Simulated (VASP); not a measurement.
```xyz
12
Lattice="2.5148 0.0000 0.0000 0.0000 2.5148 0.0000 0.0000 0.0000 25.6251" Properties=species:S:1:pos:R:3 pbc="T T T"
C      0.6287     1.2574     7.9224
C      0.6287     0.0000     8.8115
C      1.8861     0.0000     9.7006
C      1.8861     1.2574    10.5897
C      0.6287     1.2574    11.4788
C      0.6287     0.0000    12.3680
C      1.8861     0.0000    13.2571
C      1.8861     1.2574    14.1462
C      0.6287     1.2574    15.0353
C      0.6287     0.0000    15.9244
C      1.8861     0.0000    16.8135
C      1.8861     1.2574    17.7027
```

All values below come from PBEsol GGA, VASP's PBE PAW potentials (set 64) (plane waves; VASP). Settings: PREC = Normal, EDIFF = 1E-5, 450 eV cut-off, 11×11×1 Γ-centred mesh, first-order Methfessel-Paxton smearing of 0.10 eV, potentials C.

Question: The ions are relaxed. What does this cell relax into?

Answer: 
```xyz
12
Lattice="2.5148 0.0000 0.0000 0.0000 2.5148 0.0000 0.0000 0.0000 25.6251" Properties=species:S:1:pos:R:3 pbc="T T T"
C      0.6287     1.2574     7.9978
C      0.6287     0.0000     8.7843
C      1.8861     0.0000     9.7072
C      1.8861     1.2574    10.5856
C      0.6287     1.2574    11.4791
C      0.6287     0.0000    12.3671
C      1.8861     0.0000    13.2580
C      1.8861     1.2574    14.1460
C      0.6287     1.2574    15.0394
C      0.6287     0.0000    15.9179
C      1.8861     0.0000    16.8408
C      1.8861     1.2574    17.6273
```

Question: How much energy does the relaxation gain?

Answer: The energy (σ→0) changes by -20.4 meV/atom, in 16 ionic steps.

The cell is a thin slab with vacuum, built from C (diamond): bare (100) face, run without spin polarisation. Its 1×1 surface cell can't form the dimers of the 2×1 reconstruction that clean diamond (100) takes, so the layers only shift along the surface normal, and the energy gain leaves out that of dimerisation.
